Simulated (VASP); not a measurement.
# Li2Pd (P6/mmm) in VASP: a series of runs

Li2Pd is run at these levels: PBEsol; tasks: single point.

Everything below comes from runs of VASP 6.6.1. Logs are shortened: lines on timing, memory, paths and dates and some standing lists are left out, and cuts for length are marked.

### 1 The cell of the first run

It takes space group P6/mmm (No. 191, hexagonal). The conventional cell has a = 4.165 Å, b = 4.165 Å, c = 2.696 Å, α = 90.00°, β = 90.00°, γ = 120.00°. Pd (site symmetry 6/mmm) has 2 Pd at 2.70 Å and 12 Li at 2.76 Å within 3.6 Å. Within 3.2 Å of Li (site symmetry -6m2) lie 5 Li at 2.40 to 2.70 Å and 6 Pd at 2.76 Å.

### 2 Single point, PBEsol

Contents of INCAR:

```
SYSTEM = Li2Pd
PREC = Accurate ; ENCUT = 520
EDIFF = 1E-6 ; ISMEAR = -1
SIGMA = 0.1 ; LREAL = .False.
LASPH = .True. ; NELM = 80
ALGO = Normal ; ISIF = 2
LWAVE = .False. ; LCHARG = .True.
GGA = PS ; LELF = .True.
LVHAR = .True. ; NBANDS = 15
```

Contents of KPOINTS:

```
regular mesh
0
Gamma
  6 6 8
  0 0 0
```

Contents of POSCAR:

```
Li2Pd
1.0
    4.1654529077      0.0000000000      0.0000000000
   -2.0827264539      3.6073880364      0.0000000000
    0.0000000000      0.0000000000      2.6963681928
Pd Li
1 2
Direct
    0.0000000000      0.0000000000      0.0000000000
    0.3333333333      0.6666666667      0.5000000000
    0.6666666667      0.3333333333      0.5000000000
```

Potentials or basis: VASP PAW PBE potentials, release 64 (Pd, Li_sv).

On the command line:

```sh
$ cat potpaw_PBE.64/Pd/POTCAR potpaw_PBE.64/Li_sv/POTCAR > POTCAR
$ mpirun -np 1 vasp_std > vasp.out
```

OUTCAR:

```text
SYSTEM = Li2Pd
   PREC = Accurate
   ENCUT = 520
   EDIFF = 1E-6
   ISMEAR = -1
   LREAL = .False.
   LASPH = .True.
   NELM = 80
   ISIF = 2
   GGA = PS

 ion  position               nearest neighbor table
   1  0.000  0.000  0.000-   2 2.76   3 2.76   2 2.76   3 2.76   3 2.76   3 2.76   2 2.76   2 2.76
                             3 2.76   3 2.76   2 2.76   2 2.76
   2  0.333  0.667  0.500-   3 2.40   3 2.40   3 2.40   1 2.76   1 2.76   1 2.76   1 2.76   1 2.76
                             1 2.76
   3  0.667  0.333  0.500-   2 2.40   2 2.40   2 2.40   1 2.76   1 2.76   1 2.76   1 2.76   1 2.76
                             1 2.76

  LATTYP: Found a hexagonal cell.
 ALAT       =     4.1654529077
 C/A-ratio  =     0.6473169311

  Lattice vectors:

 A1 = (   4.1654529077,   0.0000000000,   0.0000000000)
 A2 = (  -2.0827264539,   3.6073880364,   0.0000000000)
 A3 = (   0.0000000000,   0.0000000000,   2.6963681928)

Analysis of symmetry for initial positions (statically):
=====================================================================
 Subroutine PRICEL returns:
 Original cell was already a primitive cell.

 Routine SETGRP: Setting up the symmetry group for a
 hexagonal supercell.

 Subroutine GETGRP returns: Found 24 space group operations
 (whereof 24 operations were pure point group operations)
 out of a pool of 24 trial point group operations.

The static configuration has the point symmetry D_6h.

Analysis of symmetry for dynamics (positions and initial velocities):
=====================================================================
 Subroutine PRICEL returns:
 Original cell was already a primitive cell.

 Routine SETGRP: Setting up the symmetry group for a
 hexagonal supercell.

 Subroutine GETGRP returns: Found 24 space group operations
 (whereof 24 operations were pure point group operations)
 out of a pool of 24 trial point group operations.

The dynamic configuration has the point symmetry D_6h.

 Subroutine INISYM returns: Found 24 space group operations
 (whereof 24 operations are pure point group operations),
 and found     1 'primitive' translations

----------------------------------------------------------------------------------------

                                     Primitive cell

  volume of cell :      40.5167

  direct lattice vectors                    reciprocal lattice vectors
     4.165452908  0.000000000  0.000000000     0.240069933  0.138604440  0.000000000
    -2.082726454  3.607388036  0.000000000     0.000000000  0.277208881  0.000000000
     0.000000000  0.000000000  2.696368193     0.000000000  0.000000000  0.370869232

  length of vectors
     4.165452908  4.165452908  2.696368193     0.277208881  0.277208881  0.370869232

  position of ions in fractional coordinates (direct lattice)
     0.000000000  0.000000000  0.000000000
     0.333333333  0.666666667  0.500000000
     0.666666667  0.333333333  0.500000000

  ion indices of the primitive-cell ions
   primitive index   ion index
                 1           1
                 2           2
                 3           3

----------------------------------------------------------------------------------------

 KPOINTS: regular mesh

Automatic generation of k-mesh.
 Grid dimensions read from file:
 generate k-points for:    6    6    8

 Generating k-lattice:

  Cartesian coordinates                     Fractional coordinates (reciprocal lattice)
     0.040011655  0.023100740  0.000000000     0.166666667 -0.000000000  0.000000000
     0.000000000  0.046201480  0.000000000     0.000000000  0.166666667  0.000000000
     0.000000000  0.000000000  0.046358654     0.000000000  0.000000000  0.125000000

  Length of vectors
     0.046201480  0.046201480  0.046358654

  Shift w.r.t. Gamma in fractional coordinates (k-lattice)
     0.000000000  0.000000000  0.000000000

 Subroutine IBZKPT returns following result:
 ===========================================

 Found     35 irreducible k-points:

 Following reciprocal coordinates:
            Coordinates               Weight
  0.000000  0.000000  0.000000      1.000000
  0.166667  0.000000  0.000000      6.000000
  0.333333  0.000000  0.000000      6.000000
  0.500000  0.000000  0.000000      3.000000
  0.166667  0.166667  0.000000      6.000000
  0.333333  0.166667  0.000000     12.000000
[... 16 lines left out ...]
  0.166667  0.000000  0.375000     12.000000
  0.333333  0.000000  0.375000     12.000000
 [... further k-points ...]
   k-points           NKPTS =     35   k-points in BZ     NKDIM =     35   number of bands    NBANDS=     15
   number of dos      NEDOS =    301   number of ions     NIONS =      3
   total plane-waves  NPLWV =  20480
   dimension x,y,z NGX =    32 NGY =   32 NGZ =   20
   dimension x,y,z NGXF=    64 NGYF=   64 NGZF=   40
   ions per type =               1   2
   NGX,Y,Z   is equivalent  to a cutoff of  12.77, 12.77, 12.33 a.u.
   NGXF,Y,Z  is equivalent  to a cutoff of  25.54, 25.54, 24.66 a.u.
 SYSTEM =  Li2Pd
   PREC   = accura    normal or accurate (medium, high low for compatibility)
   ISTART =      0    job   : 0-new  1-cont  2-samecut
   ICHARG =      2    charge: 1-file 2-atom 10-const
   ISPIN  =      1    spin polarized calculation?
   LNONCOLLINEAR =      F non collinear calculations
   LSORBIT =      F    spin-orbit coupling
   LASPH  =      T    aspherical Exc in radial PAW
   ENCUT  =  520.0 eV  38.22 Ry    6.18 a.u.   7.74  7.74  5.01*2*pi/ulx,y,z
   NELM   =     80;   NELMIN=  2; NELMDL= -5     # of ELM steps
   EDIFF  = 0.1E-05   stopping-criterion for ELM
   LREAL  =      F    real-space projection
   EDIFFG = 0.1E-04   stopping-criterion for IOM
   NSW    =      0    number of steps for IOM
   IBRION =     -1    ionic relax: 0-MD 1-quasi-New 2-CG
   NFREE  =      0    steps in history (QN), initial steepest desc. (CG)
   ISIF   =      2    stress and relaxation
   ISYM   =      2    0-nonsym 1-usesym 2-fastsym
   POTIM  = 0.5000    time-step for ionic-motion
   TEBEG  =    0.0;   TEEND  =   0.0 temperature during run
   PSTRESS=    0.0 pullay stress
   NELECT =      16.0000    total number of electrons
   NUPDOWN=      -1.0000    fix difference up-down
   EMIN   =  10.00;   EMAX   =-10.00  energy-range for DOS
   EFERMI =   0.00;   METHOD = LEGACY
   ISMEAR =    -1;   SIGMA  =   0.10  broadening in eV -4-tet -1-fermi 0-gaus
   EFERMI_NEDOS =   21; number of points for ismear=-14 and -15
   IALGO  =     38    algorithm
   IMIX   =      4    mixing-type and parameters
     AMIX     =   0.40;   BMIX     =  1.00
     AMIX_MAG =   1.60;   BMIX_MAG =  1.00
  volume/ion in A,a.u.               =      13.51        91.14
  Fermi-wavevector in a.u.,A,eV,Ry     =   1.201075  2.269702 19.627502  1.442581
  Thomas-Fermi vector in A             =   2.336894
   LORBIT       =      0    0 simple, 1 ext, 2 COOP (PROOUT), +10 PAW based schemes
   GGA     = PS    functional components
   LHFCALC =     F    Hartree Fock is set to
   AEXX    =    0.0000 exact exchange contribution
   IVDW    =     0    specifies the selected vdW correction
   LEPSILON=     F    determine dielectric tensor
   LRPA    =     F    only Hartree local field effects (RPA)
 non-spin polarized calculation
  energy-cutoff  :      520.00
  volume of cell :       40.52
 maximum number of plane-waves:      1109
 NGX is ok and might be reduce to    32
   NGX = 15   NGY = 15   NGZ = 11

 number of electron      15.9999995 magnetization

 Free energy of the ion-electron system (eV)
  ---------------------------------------------------
  ext. energy  EPLUGINS =         0.00000000
  ---------------------------------------------------
  free energy    TOTEN  =       -10.89710398 eV

  energy without entropy =      -10.86956828  energy(sigma->0) =      -10.88333613

 E-fermi :   4.5833     XC(G=0): -10.1052

 val. band max:        4.5774469836   @ k =   0.5000   0.0000   0.3750
 cond. band min:       4.6330768186   @ k =   0.5000   0.0000   0.2500
 fundamental gap:      0.0556298350
 Fermi energy:         4.5832896582

 k-point     1 :       0.0000    0.0000    0.0000
  band No.  band energies     occupation
      1     -40.4172      2.00000
      2     -40.3006      2.00000
      3      -0.5379      2.00000
      4       0.9848      2.00000
      5       1.6902      2.00000
      6       1.6902      2.00000
      7       3.6481      1.99983
      8       3.6481      1.99983
      9       9.0050      0.00000
     10       9.0050      0.00000
     11      10.4287      0.00000
     12      10.4287      0.00000
     13      14.0343      0.00000
     14      15.4447      0.00000
     15      16.1874      0.00000

 k-point     2 :       0.1667    0.0000    0.0000
  band No.  band energies     occupation
      1     -40.4101      2.00000
      2     -40.3072      2.00000
      3      -0.3392      2.00000
      4       1.0480      2.00000
      5       1.6904      2.00000
      6       1.8469      2.00000
      7       3.6235      1.99986
      8       3.6434      1.99983
      9       7.1043      0.00000
     10       7.6093      0.00000
     11      11.5265      0.00000
     12      12.2214      0.00000
     13      14.6546      0.00000
     14      16.5009      0.00000
     15      16.5938      0.00000
[... 365 lines left out ...]
      3       1.3653      2.00000
      4       1.6513      2.00000
      5       1.6917      2.00000
      6       2.3825      2.00000
      7       2.5222      2.00000
      8       3.9277      1.99716
      9       8.1012      0.00000
     10      10.4964      0.00000
     11      10.7193      0.00000
     12      12.4433      0.00000
     13      13.3427      0.00000
     14      14.1077      0.00000
     15      17.3622      0.00000

 k-point    24 :       0.3333    0.0000    0.3750
  band No.  band energies     occupation
      1     -40.3688      2.00000
      2     -40.3042      2.00000
      3       1.3644      2.00000
      4       1.5422      2.00000
      5       1.9487      2.00000
      6       2.7246      2.00000
      7       2.7385      2.00000
      8       4.0772      1.98740
      9       6.6948      0.00000
     10      10.0051      0.00000
     11      10.1132      0.00000
     12      12.3508      0.00000
     13      13.3172      0.00000
     14      14.7557      0.00000
     15      16.6138      0.00000

 [... further k-points ...]

------------------------ aborting loop because EDIFF is reached ----------------------------------------

  FORCE on cell =-STRESS in cart. coord.  units (eV):
  Direction    XX          YY          ZZ          XY          YZ          ZX
  --------------------------------------------------------------------------------------
  -------------------------------------------------------------------------------------
  Total       -0.0193359     -0.0193359     -0.0443376      0.0000000      0.0000000      0.0000000
  in kB       -0.7646100     -0.7646100     -1.7532674      0.0000000      0.0000000      0.0000000
  external PRESSURE =      -1.0941625 kB  Pullay stress =       0.0000000 kB

 VOLUME and BASIS-vectors are now :
 -----------------------------------------------------------------------------
  energy-cutoff  :      520.00
  volume of cell :       40.52
      direct lattice vectors                 reciprocal lattice vectors
     4.165452908  0.000000000  0.000000000     0.240069933  0.138604440  0.000000000
    -2.082726454  3.607388036  0.000000000     0.000000000  0.277208881  0.000000000
     0.000000000  0.000000000  2.696368193     0.000000000  0.000000000  0.370869232

 POSITION                                       TOTAL-FORCE (eV/Angst)
 -----------------------------------------------------------------------------------
      0.00000      0.00000      0.00000        -0.000000      0.000000      0.000000
     -0.00000      2.40493      1.34818         0.000000     -0.000000     -0.000000
      2.08273      1.20246      1.34818        -0.000000      0.000000      0.000000
 -----------------------------------------------------------------------------------
    total drift:                                0.000000     -0.000000     -0.000000

  FREE ENERGIE OF THE ION-ELECTRON SYSTEM (eV)
  ---------------------------------------------------
  free  energy   TOTEN  =       -10.8971039776 eV

  energy  without entropy=      -10.8695682817  energy(sigma->0) =      -10.88333613
```

Run time: 31 s. Hardware: 1 thread of Intel Xeon 8259CL, shared host; peak memory 0.16 GiB.

What came out:

```
Free energy            : -10.8971 eV
Band gap on the k mesh : zero (bands 8 and 9 overlap by 2.50 eV)
```

Levels at points of the mesh, in eV from the Fermi level:
| k point | band 4 | band 5 | band 6 | band 7 | band 8 | band 9 | band 10 | band 11 | band 12 | band 13 |
| --- | --- | --- | --- | --- | --- | --- | --- | --- | --- | --- |
| (0.00, 0.00, 0.00) | -3.60 | -2.89 | -2.89 | -0.94 | -0.94 | 4.42 | 4.42 | 5.85 | 5.85 | 9.45 |
| (0.50, 0.00, 0.00) | -3.26 | -2.08 | -1.68 | -1.58 | -1.03 | -0.95 | 0.96 | 7.44 | 12.88 | 12.99 |
| (0.00, 0.00, 0.50) | -3.11 | -3.11 | -2.03 | -2.03 | 0.88 | 1.96 | 6.80 | 6.80 | 7.63 | 10.93 |
| (0.50, 0.00, 0.50) | -3.32 | -2.50 | -1.67 | -0.97 | 0.77 | 1.45 | 4.10 | 7.13 | 7.33 | 7.59 |

Caveat: the cutoff is under 1.25 times the usual one of these potentials, so pressure, stress and relaxed cells hold a basis-set (Pulay) error; the PAW data sets were made with another functional, which shifts forces and pressure a little.

### 3 Single point, PBEsol

This run uses another cell than the first one, of 13.64 Å³/atom.

Contents of INCAR:

```
SYSTEM = Li2Pd
PREC     = Accurate       ! precision mode
ENCUT    = 520            ! plane-wave cutoff, eV
EDIFF    = 1E-6           ! SCF threshold, eV
ISMEAR   = -1             ! smearing method
SIGMA    = 0.1            ! smearing width, eV
LREAL    = .False.        ! projectors in reciprocal space
LASPH    = .True.         ! aspherical terms in the spheres
NELM     = 60             ! most SCF steps
ALGO     = Normal         ! electronic algorithm
ISIF     = 2              ! what is computed and relaxed
LWAVE    = .False.        ! write WAVECAR
LCHARG   = .True.         ! write CHGCAR
GGA      = PS             ! functional
LELF     = .True.         ! ELF
LVHAR    = .True.       
NBANDS   = 15             ! bands
```

Contents of KPOINTS:

```
Automatic mesh
0
Gamma
  6 6 8
  0 0 0
```

Contents of POSCAR:

```
Li2Pd
1.0
    4.1792917234      0.0000000000      0.0000000000
   -2.0896458617      3.6193728023      0.0000000000
    0.0000000000      0.0000000000      2.7053262925
Pd Li
1 2
Direct
    0.0000000000      0.0000000000      0.0000000000
    0.3333333333      0.6666666667      0.5000000000
    0.6666666667      0.3333333333      0.5000000000
```

Potentials or basis: VASP PAW PBE potentials, release 64 (Pd, Li_sv).

On the command line:

```sh
$ cat potpaw_PBE.64/Pd/POTCAR potpaw_PBE.64/Li_sv/POTCAR > POTCAR
$ mpirun -np 1 vasp_std > vasp.out
```

It took 27 s on 1 thread of Intel Xeon 8259CL, shared host; peak memory 0.16 GiB.

It converged, with:

```yaml
Free_energy: -10.8967 eV
Band_gap_on_the_k_mesh: zero (bands 8 and 9 overlap by 2.50 eV)
```

Levels at points of the mesh, in eV from the Fermi level:
```csv
k point,band 5,band 6,band 7,band 8,band 9,band 10,band 11,band 12
"(0.00, 0.00, 0.00)",-2.86,-2.86,-0.93,-0.93,4.40,4.40,5.81,5.81
"(0.50, 0.00, 0.00)",-2.06,-1.66,-1.58,-1.03,-0.95,0.97,7.37,12.81
"(0.00, 0.00, 0.50)",-3.07,-2.01,-2.01,0.87,1.93,6.78,6.78,7.59
"(0.50, 0.00, 0.50)",-2.47,-1.65,-0.96,0.78,1.45,4.06,7.06,7.29
```

Caveat: the cutoff is under 1.25 times the usual one of these potentials, so pressure, stress and relaxed cells hold a basis-set (Pulay) error; the PAW data sets were made with another functional, which shifts forces and pressure a little.
